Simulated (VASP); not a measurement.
# NiS2 (Fm-3m) in VASP: a series of runs

One crystal, NiS2, is run at these levels: PBE; tasks: single point.

Program: VASP 6.6.1. These are calculated values, not measurements. Logs are shortened: lines on timing, memory, paths and dates and some standing lists are left out, and cuts for length are marked.

## Step 1: The crystal as given

It takes space group Fm-3m (No. 225, cubic). The conventional cell has a = 5.700 Å, b = 5.700 Å, c = 5.700 Å, α = 90.00°, β = 90.00°, γ = 90.00°. Around Ni (site symmetry m-3m) lie 8 S at 2.47 Å. S (site symmetry -43m) is surrounded by 4 Ni at 2.47 Å.

The cell was built by a generator and needn't be a form met in nature.

## Step 2: Single point, PBE, collinear spin, typed start

INCAR

```
PREC = Accurate ; ENCUT = 520
EDIFF = 1E-6 ; ISMEAR = 0
SIGMA = 0.1 ; LREAL = False
LASPH = True ; NELM = 150
ALGO = Normal ; ISIF = 2
LWAVE = False ; LCHARG = True
ISPIN = 2 ; MAGMOM = 0.51 0 0
LORBIT = 11 ; LMAXMIX = 4
GGA = PE ; LELF = True
LVHAR = True ; NBANDS = 22
```

KPOINTS

```
regular mesh
0
Gamma
  14 14 14
```

POSCAR

```
NiS2
1.0
    0.0000000000      2.8501451832      2.8501451832
    2.8501451832      0.0000000000      2.8501451832
    2.8501451832      2.8501451832      0.0000000000
Ni S
1 2
Direct
    0.0000000000      0.0000000000      0.0000000000
    0.2500000000      0.2500000000      0.2500000000
    0.7500000000      0.7500000000      0.7500000000
```

Potentials or basis: VASP PAW PBE potentials, release 64 (Ni, S).

Command:

```bash
$ cat potpaw_PBE.64/Ni/POTCAR potpaw_PBE.64/S/POTCAR > POTCAR
$ mpirun -np 1 vasp_std > vasp.out
```

OUTCAR:

```text
PREC = Accurate
   ENCUT = 520
   EDIFF = 1E-6
   ISMEAR = 0
   LREAL = False
   LASPH = True
   NELM = 150
   ISIF = 2
   ISPIN = 2
   LORBIT = 11
   GGA = PE

 ion  position               nearest neighbor table
   1  0.000  0.000  0.000-   3 2.47   3 2.47   3 2.47   2 2.47   3 2.47   2 2.47   2 2.47   2 2.47

   2  0.250  0.250  0.250-   1 2.47   1 2.47   1 2.47   1 2.47
   3  0.750  0.750  0.750-   1 2.47   1 2.47   1 2.47   1 2.47

  LATTYP: Found a face centered cubic cell.
 ALAT       =     5.7002903664

  Lattice vectors:

 A1 = (   0.0000000000,   2.8501451832,   2.8501451832)
 A2 = (   2.8501451832,   0.0000000000,   2.8501451832)
 A3 = (   2.8501451832,   2.8501451832,   0.0000000000)

Analysis of symmetry for initial positions (statically):
=====================================================================
 Subroutine PRICEL returns:
 Original cell was already a primitive cell.

 Routine SETGRP: Setting up the symmetry group for a
 face centered cubic supercell.

 Subroutine GETGRP returns: Found 48 space group operations
 (whereof 48 operations were pure point group operations)
 out of a pool of 48 trial point group operations.

The static configuration has the point symmetry O_h .

Analysis of symmetry for dynamics (positions and initial velocities):
=====================================================================
 Subroutine PRICEL returns:
 Original cell was already a primitive cell.

 Routine SETGRP: Setting up the symmetry group for a
 face centered cubic supercell.

 Subroutine GETGRP returns: Found 48 space group operations
 (whereof 48 operations were pure point group operations)
 out of a pool of 48 trial point group operations.

The dynamic configuration has the point symmetry O_h .

Analysis of structural, dynamic, and magnetic symmetry:
=====================================================================
 Subroutine PRICEL returns:
 Original cell was already a primitive cell.

 Routine SETGRP: Setting up the symmetry group for a
 face centered cubic supercell.

 Subroutine GETGRP returns: Found 48 space group operations
 (whereof 48 operations were pure point group operations)
 out of a pool of 48 trial point group operations.

The overall configuration has the point symmetry O_h .

 Subroutine INISYM returns: Found 48 space group operations
 (whereof 48 operations are pure point group operations),
 and found     1 'primitive' translations

----------------------------------------------------------------------------------------

                                     Primitive cell

  volume of cell :      46.3053

  direct lattice vectors                    reciprocal lattice vectors
     0.000000000  2.850145183  2.850145183    -0.175429660  0.175429660  0.175429660
     2.850145183  0.000000000  2.850145183     0.175429660 -0.175429660  0.175429660
     2.850145183  2.850145183  0.000000000     0.175429660  0.175429660 -0.175429660

  length of vectors
     4.030713973  4.030713973  4.030713973     0.303853084  0.303853084  0.303853084

  position of ions in fractional coordinates (direct lattice)
     0.000000000  0.000000000  0.000000000
     0.250000000  0.250000000  0.250000000
     0.750000000  0.750000000  0.750000000

  ion indices of the primitive-cell ions
   primitive index   ion index
                 1           1
                 2           2
                 3           3

----------------------------------------------------------------------------------------

 KPOINTS: regular mesh

Automatic generation of k-mesh.
 Grid dimensions read from file:
 generate k-points for:   14   14   14

 Generating k-lattice:

  Cartesian coordinates                     Fractional coordinates (reciprocal lattice)
    -0.012530690  0.012530690  0.012530690     0.071428571  0.000000000  0.000000000
     0.012530690 -0.012530690  0.012530690     0.000000000  0.071428571  0.000000000
     0.012530690  0.012530690 -0.012530690     0.000000000  0.000000000  0.071428571

  Length of vectors
     0.021703792  0.021703792  0.021703792

  Shift w.r.t. Gamma in fractional coordinates (k-lattice)
     0.000000000  0.000000000  0.000000000

 Subroutine IBZKPT returns following result:
 ===========================================

 Found    104 irreducible k-points:

 Following reciprocal coordinates:
            Coordinates               Weight
  0.000000  0.000000  0.000000      1.000000
  0.071429  0.000000  0.000000      8.000000
  0.142857  0.000000  0.000000      8.000000
  0.214286  0.000000  0.000000      8.000000
  0.285714  0.000000  0.000000      8.000000
  0.357143  0.000000  0.000000      8.000000
[... 16 lines left out ...]
  0.214286  0.142857  0.000000     24.000000
  0.285714  0.142857  0.000000     24.000000
 [... further k-points ...]
   k-points           NKPTS =    104   k-points in BZ     NKDIM =    104   number of bands    NBANDS=     22
   number of dos      NEDOS =    301   number of ions     NIONS =      3
   total plane-waves  NPLWV =  27000
   dimension x,y,z NGX =    30 NGY =   30 NGZ =   30
   dimension x,y,z NGXF=    60 NGYF=   60 NGZF=   60
   ions per type =               1   2
   NGX,Y,Z   is equivalent  to a cutoff of  12.37, 12.37, 12.37 a.u.
   NGXF,Y,Z  is equivalent  to a cutoff of  24.75, 24.75, 24.75 a.u.
 SYSTEM =  unknown system
   PREC   = accura    normal or accurate (medium, high low for compatibility)
   ISTART =      0    job   : 0-new  1-cont  2-samecut
   ICHARG =      2    charge: 1-file 2-atom 10-const
   ISPIN  =      2    spin polarized calculation?
   LNONCOLLINEAR =      F non collinear calculations
   LSORBIT =      F    spin-orbit coupling
   LASPH  =      T    aspherical Exc in radial PAW
   ENCUT  =  520.0 eV  38.22 Ry    6.18 a.u.   7.49  7.49  7.49*2*pi/ulx,y,z
   NELM   =    150;   NELMIN=  2; NELMDL= -5     # of ELM steps
   EDIFF  = 0.1E-05   stopping-criterion for ELM
   LREAL  =      F    real-space projection
   EDIFFG = 0.1E-04   stopping-criterion for IOM
   NSW    =      0    number of steps for IOM
   IBRION =     -1    ionic relax: 0-MD 1-quasi-New 2-CG
   NFREE  =      0    steps in history (QN), initial steepest desc. (CG)
   ISIF   =      2    stress and relaxation
   ISYM   =      2    0-nonsym 1-usesym 2-fastsym
   POTIM  = 0.5000    time-step for ionic-motion
   TEBEG  =    0.0;   TEEND  =   0.0 temperature during run
   PSTRESS=    0.0 pullay stress
   NELECT =      22.0000    total number of electrons
   NUPDOWN=      -1.0000    fix difference up-down
   EMIN   =  10.00;   EMAX   =-10.00  energy-range for DOS
   EFERMI =   0.00;   METHOD = LEGACY
   ISMEAR =     0;   SIGMA  =   0.10  broadening in eV -4-tet -1-fermi 0-gaus
   EFERMI_NEDOS =   21; number of points for ismear=-14 and -15
   IALGO  =     38    algorithm
   IMIX   =      4    mixing-type and parameters
     AMIX     =   0.40;   BMIX     =  1.00
     AMIX_MAG =   1.60;   BMIX_MAG =  1.00
  volume/ion in A,a.u.               =      15.44       104.16
  Fermi-wavevector in a.u.,A,eV,Ry     =   1.277435  2.414002 22.202527  1.631840
  Thomas-Fermi vector in A             =   2.410035
   LORBIT       =     11    0 simple, 1 ext, 2 COOP (PROOUT), +10 PAW based schemes
   GGA     = PE    functional components
   LHFCALC =     F    Hartree Fock is set to
   AEXX    =    0.0000 exact exchange contribution
   IVDW    =     0    specifies the selected vdW correction
   LEPSILON=     F    determine dielectric tensor
   LRPA    =     F    only Hartree local field effects (RPA)
 spin polarized calculation
 Gauss-broadening in eV      SIGMA  =   0.10
  energy-cutoff  :      520.00
  volume of cell :       46.31
 maximum number of plane-waves:      1267
 NGX is ok and might be reduce to    30
   NGX = 15   NGY = 15   NGZ = 15

 number of electron      21.9999994 magnetization       0.6268037

 Free energy of the ion-electron system (eV)
  ---------------------------------------------------
  ext. energy  EPLUGINS =         0.00000000
  ---------------------------------------------------
  free energy    TOTEN  =       -13.11333899 eV

  energy without entropy =      -13.10232171  energy(sigma->0) =      -13.10783035

 E-fermi :   7.5278     XC(G=0): -11.0332

 val. band max:        7.5247871217   @ k =   0.1429   0.0000   0.0000
 cond. band min:       7.5285098897   @ k =  -0.3571   0.2143   0.0000
 fundamental gap:      0.0037227680
 Fermi energy:         7.5277704234

 spin component 1

 k-point     1 :       0.0000    0.0000    0.0000
  band No.  band energies     occupation
      1      -8.6375      1.00000
      2      -3.1974      1.00000
      3       1.8584      1.00000
      4       1.8584      1.00000
      5       1.8584      1.00000
      6       5.0688      1.00000
[... 14 lines left out ...]
     21      25.4912      0.00000
     22      25.4912      0.00000
[... 552 lines left out ...]
  band No.  band energies     occupation
      1      -7.9132      1.00000
      2      -4.3943      1.00000
      3       1.8654      1.00000
      4       1.9101      1.00000
      5       3.0786      1.00000
      6       3.7298      1.00000
[... 14 lines left out ...]
     21      21.0494      0.00000
     22      21.6977      0.00000

 [... further k-points ...]

 spin component 2

 k-point     1 :       0.0000    0.0000    0.0000
  band No.  band energies     occupation
      1      -8.5541      1.00000
      2      -3.0909      1.00000
      3       2.0494      1.00000
      4       2.0494      1.00000
      5       2.0494      1.00000
      6       5.3494      1.00000
[... 14 lines left out ...]
     21      25.5950      0.00000
     22      25.5950      0.00000
[... 552 lines left out ...]
  band No.  band energies     occupation
      1      -7.8274      1.00000
      2      -4.2892      1.00000
      3       2.0168      1.00000
      4       2.0600      1.00000
      5       3.1779      1.00000
      6       3.9644      1.00000
[... 14 lines left out ...]
     21      21.1351      0.00000
     22      21.7825      0.00000

 [... further k-points ...]
[... 5 lines left out ...]
  --------------------------------------------------------------------------------------
  -------------------------------------------------------------------------------------
  Total       -0.0003456     -0.0003456     -0.0003456      0.0000000      0.0000000     -0.0000000
  in kB       -0.0119585     -0.0119585     -0.0119585      0.0000000      0.0000000     -0.0000000
  external PRESSURE =      -0.0119585 kB  Pullay stress =       0.0000000 kB

 VOLUME and BASIS-vectors are now :
 -----------------------------------------------------------------------------
  energy-cutoff  :      520.00
  volume of cell :       46.31
      direct lattice vectors                 reciprocal lattice vectors
     0.000000000  2.850145183  2.850145183    -0.175429660  0.175429660  0.175429660
     2.850145183  0.000000000  2.850145183     0.175429660 -0.175429660  0.175429660
     2.850145183  2.850145183  0.000000000     0.175429660  0.175429660 -0.175429660

 POSITION                                       TOTAL-FORCE (eV/Angst)
 -----------------------------------------------------------------------------------
      0.00000      0.00000      0.00000        -0.000000      0.000000     -0.000000
      1.42507      1.42507      1.42507        -0.000000     -0.000000     -0.000000
      4.27522      4.27522      4.27522         0.000000     -0.000000      0.000000
 -----------------------------------------------------------------------------------
    total drift:                                0.000000     -0.000000     -0.000000

  FREE ENERGIE OF THE ION-ELECTRON SYSTEM (eV)
  ---------------------------------------------------
  free  energy   TOTEN  =       -13.1133389870 eV

  energy  without entropy=      -13.1023217097  energy(sigma->0) =      -13.10783035

 total charge

# of ion       s       p       d       tot
------------------------------------------
    1        0.360   0.436   8.345   9.141
    2        1.424   2.140   0.000   3.564
    3        1.424   2.140   0.000   3.564
--------------------------------------------------
tot          3.209   4.717   8.345  16.270

 magnetization (x)

# of ion       s       p       d       tot
------------------------------------------
    1       -0.002  -0.004   0.451   0.444
    2        0.003   0.062   0.000   0.065
    3        0.003   0.062   0.000   0.065
--------------------------------------------------
tot          0.003   0.120   0.451   0.574
```

It took 1.7 min on 1 thread of Intel Xeon 6975P-C (Granite Rapids), shared host; peak memory 0.29 GiB.

What came out:

- Free energy: -13.1133 eV
- Pressure: 0.0 GPa
- Band gap on the k mesh: none (metal or under the smearing width)
- Net moment: 0.63 μB per cell
- Site moments: Ni +0.44; S +0.07 μB
- Valence electrons inside the program's atomic spheres: Ni 9.14; S 3.56

Caveat: a cell with one magnetic atom can't hold antiferromagnetic order, which such compounds often take. With open d or f shells a metallic result of PBE can be an artefact of self-interaction; +U or a hybrid may open a gap.

## Step 3: Single point, PBE, collinear spin, typed start (ordered vacancies on the cation sites of caesium chloride (Fm-3m, No. 225))

INCAR

```
PREC     = Accurate       # precision mode
ENCUT    = 520            # plane-wave cutoff, eV
EDIFF    = 1E-6           # SCF threshold, eV
ISMEAR   = 0              # smearing method
SIGMA    = 0.1            # smearing width, eV
LREAL    = False          # projectors in reciprocal space
LASPH    = True           # aspherical terms in the spheres
NELM     = 150            # most SCF steps
ALGO     = Normal         # electronic algorithm
ISIF     = 2              # what is computed and relaxed
LWAVE    = False          # write WAVECAR
LCHARG   = True           # write CHGCAR
ISPIN    = 2              # spin polarisation
MAGMOM   = 0.54 0 0       # initial moments
LORBIT   = 11             # projections on sites
LMAXMIX  = 4              # l up to which the mixer works
GGA      = PE             # functional
LELF     = True           # ELF
LVHAR    = True         
NBANDS   = 22             # bands
```

KPOINTS

```
Automatic mesh
0
Gamma
  14 14 14
```

POSCAR is that of step 2.

Potentials or basis: VASP PAW PBE potentials, release 64 (Ni, S).

Command:

```bash
$ cat potpaw_PBE.64/Ni/POTCAR potpaw_PBE.64/S/POTCAR > POTCAR
$ mpirun -np 1 vasp_std > vasp.out
```

Run time: 1.7 min. Hardware: 1 thread of Intel Xeon 6975P-C (Granite Rapids), shared host; peak memory 0.29 GiB.

Results (log left out):

```
Free energy                                           : -13.1133 eV
Pressure                                              : 0.0 GPa
Band gap on the k mesh                                : none (metal or under the smearing width)
Net moment                                            : 0.63 μB per cell
Site moments                                          : Ni +0.44; S +0.07 μB
Valence electrons inside the program's atomic spheres : Ni 9.14; S 3.56
```

Levels at points of the mesh, in eV from the Fermi level:
Spin up:
```
           k point  band 7  band 8  band 9  band 10  band 11  band 12  band 13  band 14  band 15  band 16
(0.00, 0.00, 0.00)   -2.46   -0.72   -0.72    -0.72    -0.40    -0.40    -0.40     3.78     3.78     3.78
(0.50, 0.00, 0.00)   -3.61   -3.17   -2.38    -2.38    -1.62    -0.20    -0.20     6.60     7.69     8.21
(0.50, 0.50, 0.00)   -3.13   -2.41   -2.19    -1.81     1.39     1.46     1.46     2.23     7.99     8.51
```
Spin down:
| k point | band 9 | band 10 | band 11 | band 12 | band 13 | band 14 |
| --- | --- | --- | --- | --- | --- | --- |
| (0.00, 0.00, 0.00) | -0.64 | -0.64 | 0.10 | 0.10 | 0.10 | 3.83 |
| (0.50, 0.00, 0.00) | -2.03 | -2.03 | -1.09 | 0.20 | 0.20 | 6.71 |
| (0.50, 0.50, 0.00) | -1.90 | -1.22 | 1.49 | 1.69 | 1.69 | 2.36 |

Caveat: a cell with one magnetic atom can't hold antiferromagnetic order, which such compounds often take.
